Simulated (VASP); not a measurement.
Consider the following.

```
CELL_PARAMETERS angstrom
      0.00000     3.18000     3.18000
      3.18000     0.00000     3.18000
      3.18000     3.18000     0.00000
ATOMIC_POSITIONS crystal
  Ca 0.00000 0.00000 0.00000
  Te 0.50000 0.50000 0.50000
```

All values below come from eigenvalue-self-consistent GW0 on PBE orbitals, VASP's PBE PAW potentials (set 64) (plane waves; VASP). Run with PREC = Normal, 500 eV cut-off, 4×4×4 Γ-centred mesh, Gaussian smearing of 0.010 eV, potentials Ca_sv_GW Te_GW.

The mesh is coarse and the basis finite, so the quasiparticle values are not converged.

NBANDS = 160, ENCUTGW = 200 eV, NOMEGA = 64, 4 updates of the levels in G. The PBE levels (eV) are:

```json
[
 {"state": "k1 (0.00, 0.00, 0.00), band 5", "KS energy": "-5.74", "filling": "2"},
 {"state": "k1 (0.00, 0.00, 0.00), band 6", "KS energy": "4.72", "filling": "2"},
 {"state": "k1 (0.00, 0.00, 0.00), band 7", "KS energy": "4.72", "filling": "2"},
 {"state": "k1 (0.00, 0.00, 0.00), band 8", "KS energy": "4.72", "filling": "2"},
 {"state": "k1 (0.00, 0.00, 0.00), band 9", "KS energy": "7.67", "filling": "0"},
 {"state": "k1 (0.00, 0.00, 0.00), band 10", "KS energy": "7.67", "filling": "0"},
 {"state": "k1 (0.00, 0.00, 0.00), band 11", "KS energy": "7.67", "filling": "0"},
 {"state": "k1 (0.00, 0.00, 0.00), band 12", "KS energy": "7.84", "filling": "0"},
 {"state": "k2 (0.25, 0.00, 0.00), band 5", "KS energy": "-5.41", "filling": "2"},
 {"state": "k2 (0.25, 0.00, 0.00), band 6", "KS energy": "2.64", "filling": "2"},
 {"state": "k2 (0.25, 0.00, 0.00), band 7", "KS energy": "4.02", "filling": "2"},
 {"state": "k2 (0.25, 0.00, 0.00), band 8", "KS energy": "4.02", "filling": "2"},
 {"state": "k2 (0.25, 0.00, 0.00), band 9", "KS energy": "7.74", "filling": "0"},
 {"state": "k2 (0.25, 0.00, 0.00), band 10", "KS energy": "8.27", "filling": "0"},
 {"state": "k2 (0.25, 0.00, 0.00), band 11", "KS energy": "8.27", "filling": "0"},
 {"state": "k2 (0.25, 0.00, 0.00), band 12", "KS energy": "9.40", "filling": "0"},
 {"state": "k6 (-0.25, 0.25, 0.00), band 5", "KS energy": "-5.09", "filling": "2"},
 {"state": "k6 (-0.25, 0.25, 0.00), band 6", "KS energy": "1.98", "filling": "2"},
 {"state": "k6 (-0.25, 0.25, 0.00), band 7", "KS energy": "3.06", "filling": "2"},
 {"state": "k6 (-0.25, 0.25, 0.00), band 8", "KS energy": "3.59", "filling": "2"},
 {"state": "k6 (-0.25, 0.25, 0.00), band 9", "KS energy": "8.64", "filling": "0"},
 {"state": "k6 (-0.25, 0.25, 0.00), band 10", "KS energy": "8.75", "filling": "0"},
 {"state": "k6 (-0.25, 0.25, 0.00), band 11", "KS energy": "8.77", "filling": "0"},
 {"state": "k6 (-0.25, 0.25, 0.00), band 12", "KS energy": "9.09", "filling": "0"}
]
```

### Question
Give the quasiparticle energies and renormalisation factors Z.

### Answer

```
state                            QP energy (eV)     Z
-------------------------------  --------------  ----
k1 (0.00, 0.00, 0.00), band 5             -6.86  0.70
k1 (0.00, 0.00, 0.00), band 6              3.79  0.77
k1 (0.00, 0.00, 0.00), band 7              3.79  0.77
k1 (0.00, 0.00, 0.00), band 8              3.79  0.77
k1 (0.00, 0.00, 0.00), band 9              9.00  0.75
k1 (0.00, 0.00, 0.00), band 10             9.00  0.75
k1 (0.00, 0.00, 0.00), band 11             9.00  0.75
k1 (0.00, 0.00, 0.00), band 12             8.32  0.79
k2 (0.25, 0.00, 0.00), band 5             -6.49  0.70
k2 (0.25, 0.00, 0.00), band 6              1.62  0.75
k2 (0.25, 0.00, 0.00), band 7              3.18  0.76
k2 (0.25, 0.00, 0.00), band 8              3.18  0.76
k2 (0.25, 0.00, 0.00), band 9              8.69  0.77
k2 (0.25, 0.00, 0.00), band 10             9.80  0.74
k2 (0.25, 0.00, 0.00), band 11             9.80  0.74
k2 (0.25, 0.00, 0.00), band 12            11.03  0.73
k6 (-0.25, 0.25, 0.00), band 5            -6.12  0.70
k6 (-0.25, 0.25, 0.00), band 6             0.90  0.74
k6 (-0.25, 0.25, 0.00), band 7             2.04  0.76
k6 (-0.25, 0.25, 0.00), band 8             2.74  0.76
k6 (-0.25, 0.25, 0.00), band 9            10.34  0.72
k6 (-0.25, 0.25, 0.00), band 10           10.28  0.74
k6 (-0.25, 0.25, 0.00), band 11           10.16  0.74
k6 (-0.25, 0.25, 0.00), band 12           10.84  0.72
```
On the mesh the gap opens from 1.51 to 3.21 eV.

The compound is CaTe in the rock salt structure. The cell was not relaxed at this level. The k-mesh is coarse (spacing up to 0.43 per Å, 2π included), so the numbers may not be converged in it.
